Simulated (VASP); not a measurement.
# BiRh (P4/mmm) in VASP: single point with r2SCAN+U

Aim: the single point of BiRh with r2SCAN+U.

Program: VASP 6.6.1. These are calculated values, not measurements. Logs are shortened: lines on timing, memory, paths and dates and some standing lists are left out, and cuts for length are marked.

### 1 The cell of the first run

It takes space group P4/mmm (No. 123, tetragonal). Conventional cell: a = 3.435 Å, b = 3.435 Å, c = 3.870 Å, α = 90.00°, β = 90.00°, γ = 90.00°. Bi (site symmetry 4/mmm) has 8 Rh at 3.11 Å and 6 Bi at 3.43 to 3.87 Å within 4.1 Å. Rh (site symmetry 4/mmm) has 8 Bi at 3.11 Å and 6 Rh at 3.43 to 3.87 Å within 4.1 Å.

### 2 Single point, r2SCAN+U

Input file POSCAR:

```
BiRh
1.0
    3.4347850000      0.0000000000      0.0000000000
    0.0000000000      3.4347850000      0.0000000000
    0.0000000000      0.0000000000      3.8698580000
Bi Rh
1 1
Direct
    0.0000000000      0.0000000000      0.0000000000
    0.5000000000      0.5000000000      0.5000000000
```

Input file INCAR.step1:

```
SYSTEM = BiRh
  ALGO = Normal
  EDIFF = 1E-4
  ENCUT = 520
  GGA = PE
  ISMEAR = -1
  LASPH = .True.
  LCHARG = .False.
  LDAU = .True.
  LDAUJ = 0 0
  LDAUL = -1 2
  LDAUTYPE = 2
  LDAUU = 0 3.55
  LMAXMIX = 4
  LREAL = .False.
  LWAVE = .True.
  NBANDS = 22
  NELM = 150
  PREC = Accurate
  SIGMA = 0.1
```

Input file INCAR.step2:

```
SYSTEM = BiRh
  ALGO = Normal
  EDIFF = 1E-7
  ENCUT = 520
  ISIF = 2
  ISMEAR = -1
  ISTART = 1
  LASPH = .True.
  LCHARG = .True.
  LDAU = .True.
  LDAUJ = 0 0
  LDAUL = -1 2
  LDAUPRINT = 1
  LDAUTYPE = 2
  LDAUU = 0 3.55
  LELF = .True.
  LMAXMIX = 4
  LMIXTAU = .True.
  LREAL = .False.
  LVHAR = .True.
  LWAVE = .False.
  METAGGA = R2SCAN
  NBANDS = 22
  NELM = 150
  PREC = Accurate
  SIGMA = 0.1
```

Input file KPOINTS:

```
k-points
0
Gamma
  10 10 9
  0 0 0
```

Potentials or basis: VASP PAW PBE potentials, release 64 (Bi_d, Rh_pv).

Command:

```sh
$ cat potpaw_PBE.64/Bi_d/POTCAR potpaw_PBE.64/Rh_pv/POTCAR > POTCAR
$ cp INCAR.step1 INCAR
$ mpirun -np 1 vasp_std > vasp.out
$ cp INCAR.step2 INCAR
$ mpirun -np 1 vasp_std > vasp.out
```

OUTCAR:

```text
SYSTEM = BiRh
   EDIFF = 1E-7
   ENCUT = 520
   ISIF = 2
   ISMEAR = -1
   ISTART = 1
   LASPH = .True.
   LREAL = .False.
   METAGGA = R2SCAN
   NELM = 150
   PREC = Accurate

 ion  position               nearest neighbor table
   1  0.000  0.000  0.000-   2 3.11   2 3.11   2 3.11   2 3.11   2 3.11   2 3.11   2 3.11   2 3.11

   2  0.500  0.500  0.500-   1 3.11   1 3.11   1 3.11   1 3.11   1 3.11   1 3.11   1 3.11   1 3.11

  LATTYP: Found a simple tetragonal cell.
 ALAT       =     3.4347850000
 C/A-ratio  =     1.1266667346

  Lattice vectors:

 A1 = (   3.4347850000,   0.0000000000,   0.0000000000)
 A2 = (   0.0000000000,   3.4347850000,   0.0000000000)
 A3 = (   0.0000000000,   0.0000000000,   3.8698580000)

Analysis of symmetry for initial positions (statically):
=====================================================================
 Subroutine PRICEL returns:
 Original cell was already a primitive cell.

 Routine SETGRP: Setting up the symmetry group for a
 simple tetragonal supercell.

 Subroutine GETGRP returns: Found 16 space group operations
 (whereof 16 operations were pure point group operations)
 out of a pool of 16 trial point group operations.

The static configuration has the point symmetry D_4h.

Analysis of symmetry for dynamics (positions and initial velocities):
=====================================================================
 Subroutine PRICEL returns:
 Original cell was already a primitive cell.

 Routine SETGRP: Setting up the symmetry group for a
 simple tetragonal supercell.

 Subroutine GETGRP returns: Found 16 space group operations
 (whereof 16 operations were pure point group operations)
 out of a pool of 16 trial point group operations.

The dynamic configuration has the point symmetry D_4h.

 Subroutine INISYM returns: Found 16 space group operations
 (whereof 16 operations are pure point group operations),
 and found     1 'primitive' translations

----------------------------------------------------------------------------------------

                                     Primitive cell

  volume of cell :      45.6556

  direct lattice vectors                    reciprocal lattice vectors
     3.434785000  0.000000000  0.000000000     0.291139038  0.000000000  0.000000000
     0.000000000  3.434785000  0.000000000     0.000000000  0.291139038  0.000000000
     0.000000000  0.000000000  3.869858000     0.000000000  0.000000000  0.258407414

  length of vectors
     3.434785000  3.434785000  3.869858000     0.291139038  0.291139038  0.258407414

  position of ions in fractional coordinates (direct lattice)
     0.000000000  0.000000000  0.000000000
     0.500000000  0.500000000  0.500000000

  ion indices of the primitive-cell ions
   primitive index   ion index
                 1           1
                 2           2

----------------------------------------------------------------------------------------

 KPOINTS: k-points

Automatic generation of k-mesh.
 Grid dimensions read from file:
 generate k-points for:   10   10    9

 Generating k-lattice:

  Cartesian coordinates                     Fractional coordinates (reciprocal lattice)
     0.029113904  0.000000000  0.000000000     0.100000000  0.000000000  0.000000000
     0.000000000  0.029113904  0.000000000     0.000000000  0.100000000  0.000000000
     0.000000000  0.000000000  0.028711935     0.000000000  0.000000000  0.111111111

  Length of vectors
     0.029113904  0.029113904  0.028711935

  Shift w.r.t. Gamma in fractional coordinates (k-lattice)
     0.000000000  0.000000000  0.000000000

 Subroutine IBZKPT returns following result:
 ===========================================

 Found    105 irreducible k-points:

 Following reciprocal coordinates:
            Coordinates               Weight
  0.000000  0.000000  0.000000      1.000000
  0.100000  0.000000  0.000000      4.000000
  0.200000  0.000000  0.000000      4.000000
  0.300000  0.000000  0.000000      4.000000
  0.400000  0.000000  0.000000      4.000000
  0.500000  0.000000  0.000000      2.000000
[... 16 lines left out ...]
  0.100000  0.000000  0.111111      8.000000
  0.200000  0.000000  0.111111      8.000000
 [... further k-points ...]
   k-points           NKPTS =    105   k-points in BZ     NKDIM =    105   number of bands    NBANDS=     22
   number of dos      NEDOS =    301   number of ions     NIONS =      2
   total plane-waves  NPLWV =  23520
   dimension x,y,z NGX =    28 NGY =   28 NGZ =   30
   dimension x,y,z NGXF=    56 NGYF=   56 NGZF=   60
   ions per type =               1   1
   NGX,Y,Z   is equivalent  to a cutoff of  13.55, 13.55, 12.89 a.u.
   NGXF,Y,Z  is equivalent  to a cutoff of  27.10, 27.10, 25.78 a.u.
 SYSTEM =  BiRh
   PREC   = accura    normal or accurate (medium, high low for compatibility)
   ISTART =      1    job   : 0-new  1-cont  2-samecut
   ICHARG =      0    charge: 1-file 2-atom 10-const
   ISPIN  =      1    spin polarized calculation?
   LNONCOLLINEAR =      F non collinear calculations
   LSORBIT =      F    spin-orbit coupling
   LASPH  =      T    aspherical Exc in radial PAW
   ENCUT  =  520.0 eV  38.22 Ry    6.18 a.u.   6.39  6.39  7.20*2*pi/ulx,y,z
   NELM   =    150;   NELMIN=  2; NELMDL=  0     # of ELM steps
   EDIFF  = 0.1E-06   stopping-criterion for ELM
   LREAL  =      F    real-space projection
   EDIFFG = 0.1E-05   stopping-criterion for IOM
   NSW    =      0    number of steps for IOM
   IBRION =     -1    ionic relax: 0-MD 1-quasi-New 2-CG
   NFREE  =      0    steps in history (QN), initial steepest desc. (CG)
   ISIF   =      2    stress and relaxation
   ISYM   =      2    0-nonsym 1-usesym 2-fastsym
   POTIM  = 0.5000    time-step for ionic-motion
   TEBEG  =    0.0;   TEEND  =   0.0 temperature during run
   PSTRESS=    0.0 pullay stress
   NELECT =      30.0000    total number of electrons
   NUPDOWN=      -1.0000    fix difference up-down
   EMIN   =  10.00;   EMAX   =-10.00  energy-range for DOS
   EFERMI =   0.00;   METHOD = LEGACY
   ISMEAR =    -1;   SIGMA  =   0.10  broadening in eV -4-tet -1-fermi 0-gaus
   EFERMI_NEDOS =   21; number of points for ismear=-14 and -15
   IALGO  =     38    algorithm
   IMIX   =      4    mixing-type and parameters
     AMIX     =   0.40;   BMIX     =  1.00
     AMIX_MAG =   1.60;   BMIX_MAG =  1.00
  volume/ion in A,a.u.               =      22.83       154.05
  Fermi-wavevector in a.u.,A,eV,Ry     =   1.423259  2.689569 27.560853  2.025666
  Thomas-Fermi vector in A             =   2.543875
   LORBIT       =      0    0 simple, 1 ext, 2 COOP (PROOUT), +10 PAW based schemes
 LDA+U is selected, type is set to LDAUTYPE =  2
   angular momentum for each species LDAUL =    -1    2
   U (eV)           for each species LDAUU =   0.0  3.5
   J (eV)           for each species LDAUJ =   0.0  0.0
   METAGGA = R2SCAN    functional components
   LHFCALC =     F    Hartree Fock is set to
   AEXX    =    0.0000 exact exchange contribution
   IVDW    =     0    specifies the selected vdW correction
   LEPSILON=     F    determine dielectric tensor
   LRPA    =     F    only Hartree local field effects (RPA)
 non-spin polarized calculation
  energy-cutoff  :      520.00
  volume of cell :       45.66
 maximum number of plane-waves:      1247
 NGX is ok and might be reduce to    28
   NGX = 13   NGY = 13   NGZ = 15

atom =   2  type =  2  l = 2

 onsite density matrix

spin component  1

  0.7726  0.0000  0.0000 -0.0000  0.0000
  0.0000  0.7050 -0.0000  0.0000  0.0000
  0.0000 -0.0000  0.8274 -0.0000 -0.0000
 -0.0000  0.0000 -0.0000  0.7050 -0.0000
  0.0000  0.0000 -0.0000 -0.0000  0.7563

spin component  2

  0.7726  0.0000  0.0000 -0.0000  0.0000
  0.0000  0.7050 -0.0000  0.0000  0.0000
  0.0000 -0.0000  0.8274 -0.0000 -0.0000
 -0.0000  0.0000 -0.0000  0.7050 -0.0000
  0.0000  0.0000 -0.0000 -0.0000  0.7563

 occupancies and eigenvectors

  o =  0.7050  v =  0.0000  0.3547  0.0000  0.9350 -0.0000  0.0000  0.0000  0.0000  0.0000  0.0000      0.0000  0.0000  0.0000  0.0000  0.0000  0.0000  0.0000  0.0000  0.0000  0.0000
  o =  0.7050  v =  0.0000 -0.9350  0.0000  0.3547 -0.0000  0.0000  0.0000  0.0000  0.0000  0.0000      0.0000  0.0000  0.0000  0.0000  0.0000  0.0000  0.0000  0.0000  0.0000  0.0000
  o =  0.7050  v =  0.0000  0.0000  0.0000  0.0000  0.0000  0.0000  0.3547  0.0000  0.9350 -0.0000      0.0000  0.0000  0.0000  0.0000  0.0000  0.0000  0.0000  0.0000  0.0000  0.0000
  o =  0.7050  v =  0.0000  0.0000  0.0000  0.0000  0.0000  0.0000 -0.9350  0.0000  0.3547 -0.0000      0.0000  0.0000  0.0000  0.0000  0.0000  0.0000  0.0000  0.0000  0.0000  0.0000
  o =  0.7563  v =  0.0000  0.0000  0.0000  0.0000  0.0000  0.0000 -0.0000  0.0000  0.0000  1.0000      0.0000  0.0000  0.0000  0.0000  0.0000  0.0000  0.0000  0.0000  0.0000  0.0000
  o =  0.7563  v =  0.0000 -0.0000  0.0000  0.0000  1.0000  0.0000  0.0000  0.0000  0.0000  0.0000      0.0000  0.0000  0.0000  0.0000  0.0000  0.0000  0.0000  0.0000  0.0000  0.0000
  o =  0.7726  v =  0.0000  0.0000  0.0000  0.0000  0.0000  1.0000  0.0000  0.0000  0.0000  0.0000      0.0000  0.0000  0.0000  0.0000  0.0000  0.0000  0.0000  0.0000  0.0000  0.0000
  o =  0.7726  v =  1.0000  0.0000  0.0000  0.0000  0.0000  0.0000  0.0000  0.0000  0.0000  0.0000      0.0000  0.0000  0.0000  0.0000  0.0000  0.0000  0.0000  0.0000  0.0000  0.0000
  o =  0.8274  v =  0.0000  0.0000  0.0000  0.0000  0.0000  0.0000  0.0000  1.0000 -0.0000 -0.0000      0.0000  0.0000  0.0000  0.0000  0.0000  0.0000  0.0000  0.0000  0.0000  0.0000
  o =  0.8274  v =  0.0000  0.0000  1.0000 -0.0000 -0.0000  0.0000  0.0000  0.0000  0.0000  0.0000      0.0000  0.0000  0.0000  0.0000  0.0000  0.0000  0.0000  0.0000  0.0000  0.0000

 number of electron      29.9999997 magnetization

 Free energy of the ion-electron system (eV)
  ---------------------------------------------------
  ext. energy  EPLUGINS =         0.00000000
  ---------------------------------------------------
  free energy    TOTEN  =       -78.72830777 eV

  energy without entropy =      -78.65462104  energy(sigma->0) =      -78.69146440

 E-fermi :   8.0829     XC(G=0): -12.2125

 val. band max:        8.0570919616   @ k =   0.5000   0.0000   0.0000
 cond. band min:       8.0899501208   @ k =   0.2000   0.0000   0.1111
 fundamental gap:      0.0328581592
 Fermi energy:         8.0828810761

 k-point     1 :       0.0000    0.0000    0.0000
  band No.  band energies     occupation
      1     -37.8022      2.00000
      2     -37.7618      2.00000
      3     -37.7618      2.00000
      4     -15.4175      2.00000
      5     -15.3030      2.00000
      6     -15.2122      2.00000
[... 589 lines left out ...]
     21      20.2317      0.00000
     22      21.7947      0.00000

 [... further k-points ...]

------------------------ aborting loop because EDIFF is reached ----------------------------------------

  FORCE on cell =-STRESS in cart. coord.  units (eV):
  Direction    XX          YY          ZZ          XY          YZ          ZX
  --------------------------------------------------------------------------------------
  -------------------------------------------------------------------------------------
  Total       -3.3819350     -3.3819350     -4.7745168      0.0000000     -0.0000000      0.0000000
  in kB     -118.6811372   -118.6811372   -167.5505524      0.0000000     -0.0000000      0.0000000
  external PRESSURE =    -134.9709423 kB  Pullay stress =       0.0000000 kB

 VOLUME and BASIS-vectors are now :
 -----------------------------------------------------------------------------
  energy-cutoff  :      520.00
  volume of cell :       45.66
      direct lattice vectors                 reciprocal lattice vectors
     3.434785000  0.000000000  0.000000000     0.291139038  0.000000000  0.000000000
     0.000000000  3.434785000  0.000000000     0.000000000  0.291139038  0.000000000
     0.000000000  0.000000000  3.869858000     0.000000000  0.000000000  0.258407414

 POSITION                                       TOTAL-FORCE (eV/Angst)
 -----------------------------------------------------------------------------------
      0.00000      0.00000      0.00000         0.000000      0.000000      0.000000
      1.71739      1.71739      1.93493         0.000000      0.000000      0.000000
 -----------------------------------------------------------------------------------
    total drift:                                0.000000      0.000000      0.000000

  FREE ENERGIE OF THE ION-ELECTRON SYSTEM (eV)
  ---------------------------------------------------
  free  energy   TOTEN  =       -78.7283077652 eV

  energy  without entropy=      -78.6546210412  energy(sigma->0) =      -78.69146440
```

Run time: 7.1 min. Hardware: 1 thread of Intel Xeon Platinum 8259CL at 2.50GHz (Skylake/Cascade Lake), shared host; peak memory 0.24 GiB.

What came out:

| Property | Result |
| --- | --- |
| Free energy | -78.7283 eV |
| Pressure | -13.5 GPa |
| Band gap on the k mesh | zero (bands 15 and 16 overlap by 2.52 eV) |

Eigenvalues of the final occupation matrices:
```csv
site,spin,trace,eigenvalues
site 2 d,1,3.77,0.70 0.70 0.76 0.77 0.83
site 2 d,2,3.77,0.70 0.70 0.76 0.77 0.83
```

Caveat: the cell stands under tension; the PAW data sets were made with another functional, which shifts forces and pressure a little; spin-orbit coupling is left out, which moves the levels of the heavy elements; U without spin polarisation on a metal has little footing; the U is typed as a test and isn't derived for this compound.

The gap in the log of VASP goes by the Fermi energy; the results here count the filled bands.